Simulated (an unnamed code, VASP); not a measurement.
# Zn (Zn(0001), 6 layers) in two plane-wave programs, part 2 of 2

Aim: how closely do two programs agree when they are given the same cell, functional and k mesh? Of the first pair: The structure shown is the start of the unnamed-code relaxation below; VASP solves that cell, so the two are compared at the walk's first step.

VASP 6.6.1 and the unnamed code.

So far: The starting structure; the unnamed code: relaxation, PBE.

## 3. VASP: single point, PBE, start cell, pair 1

Level of this step: PBE; plane waves and PAW (Zn) (VASP).

The same cell, functional, mesh and smearing now go to VASP, with its own data sets.

Lines of VASP's logs that name or quote its potential files are left out.

INCAR

```
SYSTEM = Zn
PREC = Accurate
ENCUT = 400
EDIFF = 1E-06
NELM = 120
ISMEAR = -1
SIGMA = 0.1
LREAL = .FALSE.
ALGO = Normal
GGA = PE
NBANDS = 44
LORBIT = 11
LWAVE = .FALSE.
LCHARG = .FALSE.
ISIF = 2
LDIPOL = .TRUE.
IDIPOL = 3
DIPOL = 0.5 0.5 0.5
LVHAR = .TRUE.
LASPH = .TRUE.
GGA_COMPAT = .FALSE.
NELMDL = -8
KPAR = 2
```

POSCAR

```
Zn
1.0
    2.6600000000      0.0000000000      0.0000000000
    1.3300000000      2.3036275741      0.0000000000
    0.0000000000      0.0000000000     28.3424000000
Zn
6
Direct
    0.6666665434      0.6666667283      0.2822626171
    0.9999998768      0.0000000617      0.3693575703
    0.6666665434      0.6666667283      0.4564525234
    0.9999998768      0.0000000617      0.5435474766
    0.6666665434      0.6666667283      0.6306424297
    0.9999998768      0.0000000617      0.7177373829
```

KPOINTS

```
Automatic mesh
0
Gamma
12 12 1
0 0 0
```

PAW data sets: Zn (PBE family, release 64).

On the command line:

```
$ mpirun -np 2 vasp_std
```

Numbers of over 12 decimals in the logs are rounded to 6 here.

What it wrote:

```text
[banner, memory and clock lines left out]
running    2 mpi-ranks, on    1 nodes
 distrk:  each k-point on    1 cores,    2 groups
 distr:  one band on    1 cores,    1 groups

 POSCAR found type information on POSCAR Zn
 POSCAR found :  1 types and       6 ions
 LDA part: xc-table for (Slater+PW92), standard interpolation
 POSCAR, INCAR and KPOINTS ok, starting setup
 FFT: planning ... GRIDC
 FFT: planning ... GRID_SOFT
 FFT: planning ... GRID
 WAVECAR not read
 entering main loop
       N       E                     dE             d eps       ncg     rms          rms(c)
DAV:   1     0.449042142610E+03    0.44904E+03   -0.30847E+04  1672   0.179E+03
DAV:   2     0.337165822268E+02   -0.41533E+03   -0.40678E+03  1680   0.401E+02
DAV:   3    -0.626625298943E+01   -0.39983E+02   -0.39653E+02  1768   0.141E+02
DAV:   4    -0.701436163447E+01   -0.74811E+00   -0.74715E+00  1808   0.208E+01
DAV:   5    -0.701913761567E+01   -0.47760E-02   -0.47757E-02  1816   0.132E+00
DAV:   6    -0.701922255880E+01   -0.84943E-04   -0.84943E-04  1896   0.168E-01
DAV:   7    -0.701922442387E+01   -0.18651E-05   -0.18649E-05  1840   0.207E-02
DAV:   8    -0.701922444811E+01   -0.24242E-07   -0.24377E-07  1256   0.301E-03    0.657E+00
DAV:   9    -0.645093256143E+01    0.56829E+00   -0.30845E+00  1920   0.250E+01    0.498E+00
DAV:  10    -0.643686037592E+01    0.14072E-01   -0.31929E-01  1932   0.125E+01    0.285E+00
DAV:  11    -0.646266297928E+01   -0.25803E-01   -0.58931E-01  1952   0.271E+01    0.992E-01
DAV:  12    -0.642076869565E+01    0.41894E-01   -0.49260E-01  2052   0.132E+01    0.217E-01
DAV:  13    -0.642109991337E+01   -0.33122E-03   -0.45191E-02  1808   0.269E+00    0.182E-01
DAV:  14    -0.642194924306E+01   -0.84933E-03   -0.95352E-03  1740   0.923E-01    0.123E-01
DAV:  15    -0.642180868916E+01    0.14055E-03   -0.75320E-04  1900   0.532E-01    0.776E-02
DAV:  16    -0.642186456552E+01   -0.55876E-04   -0.44111E-04  1808   0.275E-01    0.810E-02
DAV:  17    -0.642183629646E+01    0.28269E-04   -0.20467E-04  1848   0.267E-01    0.505E-02
DAV:  18    -0.642183727303E+01   -0.97657E-06   -0.19245E-05  1764   0.731E-02    0.442E-02
DAV:  19    -0.642184016967E+01   -0.28966E-05   -0.93121E-06  1720   0.722E-02    0.319E-02
DAV:  20    -0.642185257934E+01   -0.12410E-04   -0.25996E-05  1736   0.139E-01    0.101E-02
DAV:  21    -0.642185889995E+01   -0.63206E-05   -0.98205E-06  1748   0.393E-02    0.205E-03
DAV:  22    -0.642186202858E+01   -0.31286E-05   -0.20889E-06  1060   0.106E-02    0.104E-03
DAV:  23    -0.642186297712E+01   -0.94854E-06   -0.32612E-07  1044   0.116E-02
   1 F= -.64218630E+01 E0= -.63984974E+01  d E =-.467312E-01
```

From OUTCAR (step 3):

```text
ion  position               nearest neighbor table
   1  0.667  0.667  0.282-   2 2.91   2 2.91   2 2.91
   2  1.000  0.000  0.369-   3 2.91   3 2.91   3 2.91   1 2.91   1 2.91   1 2.91
   3  0.667  0.667  0.456-   2 2.91   2 2.91   2 2.91   4 2.91   4 2.91   4 2.91
   4  1.000  0.000  0.544-   5 2.91   5 2.91   5 2.91   3 2.91   3 2.91   3 2.91
   5  0.667  0.667  0.631-   4 2.91   4 2.91   4 2.91   6 2.91   6 2.91   6 2.91
   6  1.000  0.000  0.718-   5 2.91   5 2.91   5 2.91

  LATTYP: Found a hexagonal cell.
 ALAT       =     2.6600000000
 C/A-ratio  =    10.6550375939

 Subroutine GETGRP returns: Found 12 space group operations
 (whereof  6 operations were pure point group operations)

The static configuration has the point symmetry C_3v.
 The point group associated with its full space group is D_3d.

 Found     19 irreducible k-points:

   k-points           NKPTS =     19   k-points in BZ     NKDIM =     19   number of bands    NBANDS=     44

   dimension x,y,z NGX =    18 NGY =   18 NGZ =  192
   dimension x,y,z NGXF=    36 NGYF=   36 NGZF=  384

   ENCUT  =  400.0 eV  29.40 Ry    5.42 a.u.   4.34  4.34 46.22*2*pi/ulx,y,z

   NELECT =      72.0000    total number of electrons

 k-points in reciprocal lattice and weights: Automatic mesh
   0.00000000  0.00000000  0.00000000       0.007
   0.08333333 -0.00000000  0.00000000       0.042
   0.16666667  0.00000000  0.00000000       0.042
   0.25000000  0.00000000  0.00000000       0.042
   0.33333333  0.00000000  0.00000000       0.042
   0.41666667  0.00000000  0.00000000       0.042
   0.50000000  0.00000000  0.00000000       0.021
   0.16666667  0.08333333  0.00000000       0.042
   0.25000000  0.08333333  0.00000000       0.083
[...]
-0.41666667  0.25000000  0.00000000       0.083
  -0.33333333  0.33333333  0.00000000       0.014

 dipolmoment           0.000000      0.000000      0.000000 electrons x Angstroem

 average (electrostatic) potential at core
       1 -40.1306       2 -40.3817       3 -40.3967       4 -40.3967       5 -40.3817
       6 -40.1306

 E-fermi :  -0.2205

 k-point     1 :       0.0000    0.0000    0.0000
  band No.  band energies     occupation
    ...
     34      -7.2889      2.00000
     35      -6.2354      2.00000
     36      -4.5678      2.00000
     37      -3.1032      2.00000
     38      -0.8937      1.99762
     39       1.2353      0.00000
     40       2.9368      0.00000
     41       3.4422      0.00000
     42       4.4490      0.00000
     43       4.4860      0.00000
    ...

 k-point     2 :       0.0833   -0.0000    0.0000
  band No.  band energies     occupation
    ...
     34      -7.1155      2.00000
     35      -6.0253      2.00000
     36      -4.4105      2.00000
     37      -2.8288      2.00000
     38      -0.6855      1.98106
     39       1.4301      0.00000
     40       3.1279      0.00000
     41       3.6398      0.00000
     42       4.6450      0.00000
     43       4.6819      0.00000
    ...

 k-point     3 :       0.1667    0.0000    0.0000
  band No.  band energies     occupation
    ...
     33      -7.3001      2.00000
     34      -6.6685      2.00000
     35      -5.4826      2.00000
     36      -3.9412      2.00000
     37      -2.0550      2.00000
     38      -0.0631      0.34329
     39       2.0122      0.00000
     40       3.6994      0.00000
     41       4.2316      0.00000
     42       5.2291      0.00000
    ...

  Total       -1.5958330     -1.5958330      0.4406051     -0.0000000     -0.0000000     -0.0000000
  in kB      -14.7220233    -14.7220233      4.0647098     -0.0000000     -0.0000000     -0.0000000
  external PRESSURE =      -8.4597790 kB  Pullay stress =       0.0000000 kB

  energy-cutoff  :      400.00
  volume of cell :      173.67
      direct lattice vectors                 reciprocal lattice vectors
     2.660000000  0.000000000  0.000000000     0.375939850 -0.217048973  0.000000000
     1.330000000  2.303627574  0.000000000     0.000000000  0.434097947  0.000000000
     0.000000000  0.000000000 28.342400000     0.000000000  0.000000000  0.035282827

 POSITION                                       TOTAL-FORCE (eV/Angst)
 -----------------------------------------------------------------------------------
      2.66000      1.53575      8.00000         0.000000      0.000000     -0.075169
      2.66000      0.00000     10.46848        -0.000000     -0.000000      0.014012
      2.66000      1.53575     12.93696        -0.000000      0.000000      0.016041
      2.66000      0.00000     15.40544         0.000000     -0.000000     -0.016041
      2.66000      1.53575     17.87392         0.000000      0.000000     -0.014012
      2.66000      0.00000     20.34240         0.000000     -0.000000      0.075169
 -----------------------------------------------------------------------------------
    total drift:                                0.000149     -0.000086      0.000016

  FREE ENERGIE OF THE ION-ELECTRON SYSTEM (eV)
  ---------------------------------------------------
  free  energy   TOTEN  =        -6.4218629771 eV

  energy  without entropy=       -6.3751318124  energy(sigma->0) =       -6.39849739

 vacuum level on the upper side and lower side of the slab         3.820         3.820

 total charge
# of ion       s       p       d       tot
------------------------------------------
    1        0.605   0.407   9.715  10.726
    2        0.599   0.447   9.719  10.765
    3        0.593   0.450   9.720  10.764
    4        0.593   0.450   9.720  10.764
    5        0.599   0.447   9.719  10.765
    6        0.605   0.407   9.715  10.726
--------------------------------------------------
tot          3.595   2.608  58.308  64.511

[... 3 further parts left out ...]
```

## 4. Differences

Known differences besides the potentials themselves: the cutoff is 420 eV in the unnamed code and 400 eV in VASP. Total energies have different zeros and are not compared.

Forces (eV/Å; atoms numbered as in POSCAR):

```tsv
atom	unnamed code x, y, z	VASP x, y, z
Zn1	0.000, 0.000, -0.069	0.000, 0.000, -0.075
Zn2	0.000, 0.000, 0.018	0.000, 0.000, 0.014
Zn3	0.000, 0.000, 0.012	0.000, 0.000, 0.016
Zn4	0.000, 0.000, -0.012	0.000, 0.000, -0.016
Zn5	0.000, 0.000, -0.018	0.000, 0.000, -0.014
Zn6	0.000, 0.000, 0.069	0.000, 0.000, 0.075
```

The forces differ by 2.8 meV/Å r.m.s., which is 10.7 % of the r.m.s. force of 0.026 eV/Å (both taken over all components). Where the cell holds vacuum, a pressure given here is an average over it and none of the material.

## 5. The unnamed code: relaxation, PBE

This run makes the geometry at which the two programs are then compared.

The structure compared here is the end of the unnamed-code relaxation.

This is the run of step 2 again, met here at its other cell.

## 6. VASP: single point, PBE, relaxed atoms in a fixed cell, pair 2

The same cell, functional, mesh and smearing now go to VASP, with its own data sets.

INCAR is that of step 3.

POSCAR

```
Zn
1.0
    2.6600000000      0.0000000000      0.0000000000
    1.3300000000      2.3036275741      0.0000000000
    0.0000000000      0.0000000000     28.3424000000
Zn
6
Direct
    0.6666666666      0.6666666666      0.2780053642
    1.0000000000      1.0000000000      0.3670785266
    0.6666666666      0.6666666666      0.4564525253
    1.0000000000      1.0000000000      0.5435474785
    0.6666666666      0.6666666666      0.6329214772
    1.0000000000      1.0000000000      0.7219946396
```

KPOINTS is that of step 3.

On the command line:

```
$ mpirun -np 2 vasp_std
```

What it wrote:

```text
[... set-up lines as in an earlier step ...]
 entering main loop
       N       E                     dE             d eps       ncg     rms          rms(c)
DAV:   1     0.447257557029E+03    0.44726E+03   -0.30786E+04  1672   0.179E+03
DAV:   2     0.332711128238E+02   -0.41399E+03   -0.40531E+03  1684   0.400E+02
DAV:   3    -0.625617344847E+01   -0.39527E+02   -0.39227E+02  1768   0.140E+02
DAV:   4    -0.700345891373E+01   -0.74729E+00   -0.74576E+00  1832   0.208E+01
[...]
DAV:  23    -0.643043647013E+01   -0.10543E-05   -0.73923E-08  1024   0.637E-03    0.106E-03
DAV:  24    -0.643043999531E+01   -0.35252E-05   -0.12941E-07  1076   0.946E-03    0.328E-04
DAV:  25    -0.643044093339E+01   -0.93808E-06   -0.50930E-08   996   0.229E-03
   1 F= -.64304409E+01 E0= -.64077132E+01  d E =-.454555E-01
```

Hardware: 2 MPI ranks of Intel Xeon 6975P-C (Granite Rapids), shared host.

From OUTCAR (step 6):

```text
  Total       -2.0465793     -2.0465793     -0.0987299      0.0000000     -0.0000000      0.0000000
  in kB      -18.8802891    -18.8802891     -0.9108124      0.0000000     -0.0000000      0.0000000
  external PRESSURE =     -12.8904636 kB  Pullay stress =       0.0000000 kB

 POSITION                                       TOTAL-FORCE (eV/Angst)
 -----------------------------------------------------------------------------------
      2.66000      1.53575      7.87934         0.000000      0.000000     -0.007982
      0.00000      0.00000     10.40389        -0.000000     -0.000000     -0.003010
      2.66000      1.53575     12.93696        -0.000000     -0.000000     -0.064949
      0.00000      0.00000     15.40544         0.000000     -0.000000      0.064949
      2.66000      1.53575     17.93851         0.000000     -0.000000      0.003010
      0.00000      0.00000     20.46306        -0.000000     -0.000000      0.007982
 -----------------------------------------------------------------------------------
    total drift:                                0.000000      0.000000      0.000000

  FREE ENERGIE OF THE ION-ELECTRON SYSTEM (eV)
  ---------------------------------------------------
  free  energy   TOTEN  =        -6.4304409334 eV

  energy  without entropy=       -6.3849854078  energy(sigma->0) =       -6.40771317

[... 2 parts as in an earlier step ...]

[... 1 further part left out ...]
[key lines of the parts left out:]
E-fermi :  -0.2305
```

## 7. Differences

Compared:

```tsv
quantity	unnamed code	VASP	difference
work function, lower of the two faces (eV)	4.04	4.04	0.00
work function, higher of the two faces (eV)	4.04	4.04	0.00
```

Forces (eV/Å; atoms numbered as in POSCAR):

```tsv
atom	unnamed code x, y, z	VASP x, y, z
Zn1	0.000, 0.000, 0.002	0.000, 0.000, -0.008
Zn2	0.000, 0.000, -0.002	0.000, 0.000, -0.003
Zn3	0.000, 0.000, -0.067	0.000, 0.000, -0.065
Zn4	0.000, 0.000, 0.067	0.000, 0.000, 0.065
Zn5	0.000, 0.000, 0.002	0.000, 0.000, 0.003
Zn6	0.000, 0.000, -0.002	0.000, 0.000, 0.008
```

The forces differ by 3.6 meV/Å r.m.s., which is 16.3 % of the r.m.s. force of 0.022 eV/Å (both taken over all components). Where the cell holds vacuum, a pressure given here is an average over it and none of the material.

## 8. What came out

```json
{
  "r.m.s. force difference (single point, PBE, start cell, pair 1)": "2.8 meV/Å",
  "difference in work function, higher of the two faces (single point, PBE, relaxed atoms in a fixed cell, pair 2)": "5.0e-4 eV"
}
```

What this shows: The r.m.s. force difference is 2.8 meV/Å (single point, PBE, start cell, pair 1), within the 12 meV/Å picked in this series as the mark of a large difference. Such differences can come from data sets, numerical settings and the points named under the comparisons, not from the functional's error against experiment.

[Lines on the potential files, build, host, timing and source positions are cut from VASP's logs without a mark.]

[Logs are printed without paths, hosts, clocks, repeated set-up lines and the standing remarks that a program may print on its own settings, such as how far it seeks lower states.]

[Hosts, paths, dates, database ids (printed as entryN), source tags and the programs' standing remarks are cut or masked in the printed files.]

[VASP runs that did not converge can be left out without a line of their own.]
